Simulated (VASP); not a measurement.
VASP input:

**KPOINTS**
```
Automatic mesh
0
Gamma
3 3 2
0 0 0
```

**INCAR**
```
SYSTEM = TiSe2
PREC = Accurate
ENCUT = 400
EDIFF = 1E-6
NELM = 100
ALGO = Normal
LREAL = .FALSE.
LASPH = .TRUE.
ISMEAR = 1
SIGMA = 0.1
GGA = PE
LMAXMIX = 4
LWAVE = .FALSE.
LCHARG = .FALSE.
ISIF = 2
```

**POSCAR**
```
TiSe2
1
    3.4116643800    -5.9091769365     0.0000000000
    3.4116643800     5.9091769365     0.0000000000
    0.0000000000     0.0000000000    11.5842389400
Ti Se
1 2
Direct
  0.0000000000   0.0000000000   0.0000000000
  0.3333330000   0.6666670000   0.2550000000
  0.6666670000   0.3333330000   0.7450000000
```

POTCAR, in this order: Ti_sv Se (PBE.64 set). Program: vasp_std.

The run wrote:

**standard output**
```
...
DAV:  46    -0.374524746716E+01   -0.13865E-03   -0.39341E-03   360   0.142E-01    0.858E-01
DAV:  47    -0.374116776778E+01    0.40797E-02   -0.14731E-02   384   0.246E-01    0.654E-01
DAV:  48    -0.374131177710E+01   -0.14401E-03   -0.39738E-03   248   0.220E-01    0.628E-01
DAV:  49    -0.374503449142E+01   -0.37227E-02   -0.82225E-03   288   0.280E-01    0.668E-01
DAV:  50    -0.374843379469E+01   -0.33993E-02   -0.18782E-03   232   0.265E-01    0.592E-01
DAV:  51    -0.374887240858E+01   -0.43861E-03   -0.23023E-02   288   0.351E-01    0.850E-01
DAV:  52    -0.375098481188E+01   -0.21124E-02   -0.29033E-03   312   0.198E-01    0.118E+00
DAV:  53    -0.375131012939E+01   -0.32532E-03   -0.73056E-04   288   0.156E-01    0.106E+00
DAV:  54    -0.374966170270E+01    0.16484E-02   -0.18004E-03   328   0.804E-02    0.687E-01
DAV:  55    -0.374935886859E+01    0.30283E-03   -0.61424E-04   344   0.551E-02    0.496E-01
DAV:  56    -0.374927179891E+01    0.87070E-04   -0.21008E-04   272   0.478E-02    0.381E-01
DAV:  57    -0.374882493302E+01    0.44687E-03    0.36256E-03   368   0.411E-02    0.265E-01
DAV:  58    -0.374771225451E+01    0.11127E-02    0.32197E-03   192   0.859E-02    0.271E-01
DAV:  59    -0.374739164678E+01    0.32061E-03    0.20761E-04   256   0.189E-02    0.283E-01
DAV:  60    -0.374721488321E+01    0.17676E-03    0.34042E-04   360   0.267E-02    0.218E-01
DAV:  61    -0.374693169399E+01    0.28319E-03   -0.87679E-05   248   0.282E-02    0.261E-01
DAV:  62    -0.374689931667E+01    0.32377E-04   -0.14070E-05   368   0.133E-02    0.280E-01
DAV:  63    -0.374711383756E+01   -0.21452E-03   -0.25963E-06   208   0.147E-02    0.274E-01
DAV:  64    -0.374763174685E+01   -0.51791E-03   -0.10447E-04   304   0.454E-02    0.263E-01
DAV:  65    -0.374823646756E+01   -0.60472E-03   -0.20166E-04   256   0.713E-02    0.241E-01
DAV:  66    -0.374870310683E+01   -0.46664E-03   -0.20408E-04   304   0.665E-02    0.200E-01
DAV:  67    -0.374894339138E+01   -0.24028E-03   -0.11889E-04   256   0.593E-02    0.128E-01
DAV:  68    -0.374895584131E+01   -0.12450E-04   -0.47429E-05   344   0.238E-02    0.816E-02
DAV:  69    -0.374895730549E+01   -0.14642E-05   -0.10951E-05   240   0.171E-02    0.601E-02
DAV:  70    -0.374896423522E+01   -0.69297E-05   -0.47868E-06   280   0.137E-02    0.458E-02
DAV:  71    -0.374896668391E+01   -0.24487E-05    0.25791E-06   192   0.752E-03    0.412E-02
DAV:  72    -0.374897284562E+01   -0.61617E-05    0.58279E-06   216   0.781E-03    0.364E-02
DAV:  73    -0.374897754322E+01   -0.46976E-05    0.40505E-06   320   0.109E-02    0.285E-02
DAV:  74    -0.374897981875E+01   -0.22755E-05    0.13130E-05   320   0.128E-02    0.185E-02
DAV:  75    -0.374897802223E+01    0.17965E-05    0.15943E-05   192   0.862E-03    0.182E-02
DAV:  76    -0.374897441407E+01    0.36082E-05    0.43937E-05   216   0.739E-03    0.113E-02
DAV:  77    -0.374897119456E+01    0.32195E-05    0.39009E-05   184   0.705E-03    0.578E-03
DAV:  78    -0.374896746584E+01    0.37287E-05    0.37157E-05   248   0.613E-03    0.280E-03
DAV:  79    -0.374896470228E+01    0.27636E-05    0.26138E-05   176   0.344E-03    0.360E-03
DAV:  80    -0.374896303645E+01    0.16658E-05    0.15635E-05   168   0.291E-03    0.425E-03
DAV:  81    -0.374896188109E+01    0.11554E-05    0.12501E-05   144   0.148E-03    0.359E-03
DAV:  82    -0.374895992002E+01    0.19611E-05    0.20482E-05   168   0.247E-03    0.417E-03
DAV:  83    -0.374895703910E+01    0.28809E-05    0.29428E-05   152   0.914E-04    0.545E-03
DAV:  84    -0.374895559413E+01    0.14450E-05    0.13425E-05   152   0.265E-03    0.574E-03
DAV:  85    -0.374895370855E+01    0.18856E-05    0.18789E-05   168   0.688E-04    0.787E-03
DAV:  86    -0.374895230104E+01    0.14075E-05    0.14626E-05   144   0.241E-04    0.785E-03
DAV:  87    -0.374895140648E+01    0.89455E-06    0.92169E-06   168   0.420E-04

 -----------------------------------------------------------------------------
|                                                                             |
|               ----> ADVICE to this user running VASP <----                  |
|                                                                             |
|     Your highest band is occupied at some k-points! Unless you are          |
|     performing a calculation for an insulator or semiconductor, without     |
|     unoccupied bands, you have included TOO FEW BANDS!! Please increase     |
|     the parameter NBANDS in file INCAR to ensure that the highest band      |
|     is unoccupied at all k-points. It is always recommended to include      |
|     a few unoccupied bands to accelerate the convergence of                 |
|     molecular-dynamics runs (even for insulators or semiconductors),        |
|     since the presence of unoccupied bands improves wavefunction            |
|     prediction and helps to suppress 'band-crossings'.                      |
|                                                                             |
 -----------------------------------------------------------------------------

   1 F= -.37489514E+01 E0= -.37625850E+01  d E =0.409008E-01
```

### OUTCAR
```
------------------------ aborting loop because EDIFF is reached ----------------------------------------
  FORCE on cell =-STRESS in cart. coord.  units (eV):
  Direction    XX          YY          ZZ          XY          YZ          ZX
  --------------------------------------------------------------------------------------
  Total       -3.7505815     -3.7505826     -4.6065497      0.0000000      0.0000000      0.0000000
  in kB      -12.8652546    -12.8652585    -15.8013992      0.0000000      0.0000000      0.0000000
  external PRESSURE =     -13.8439708 kB  Pullay stress =       0.0000000 kB
  volume of cell :      467.08
      direct lattice vectors                 reciprocal lattice vectors
     3.411664380 -5.909176936  0.000000000     0.146556034 -0.084614153  0.000000000
     3.411664380  5.909176936  0.000000000     0.146556034  0.084614153  0.000000000
     0.000000000  0.000000000 11.584238940     0.000000000  0.000000000  0.086324186
  FREE ENERGIE OF THE ION-ELECTRON SYSTEM (eV)
  ---------------------------------------------------
  free  energy   TOTEN  =        -3.7489514065 eV

  energy  without entropy=       -3.7898521683  energy(sigma->0) =       -3.76258499
```
(Selected blocks of OUTCAR.)

**Question.** Read the log: what went wrong, and how is it fixed?

**Answer.** The cause: the lattice was typed in bohr, and VASP reads ångström. The run ends without an error. Against the sound run, the energy per atom (σ→0) rises by 4.795 eV/atom; the pressure rises by 1.89 GPa; the volume rises by 570 %. To mend it, correct POSCAR, correct KPOINTS.
POSCAR:
```
TiSe2
1
    1.8054000000    -3.1270450000     0.0000000000
    1.8054000000     3.1270450000     0.0000000000
    0.0000000000     0.0000000000     6.1302000000
Ti Se
1 2
Direct
  0.0000000000   0.0000000000   0.0000000000
  0.3333330000   0.6666670000   0.2550000000
  0.6666670000   0.3333330000   0.7450000000
```
**KPOINTS**
```
Automatic mesh
0
Gamma
7 7 4
0 0 0
```
The mended run (PBE GGA, plane waves, VASP's PBE PAW potentials (set 64)) converges, and its OSZICAR ends with
```
   1 F= -.18146029E+02 E0= -.18146120E+02  d E =0.272334E-03
```

The compound is TiSe2 in the 1T layered structure. The cell was not relaxed at this level. VASP warned that the highest band is occupied, so more bands are needed.
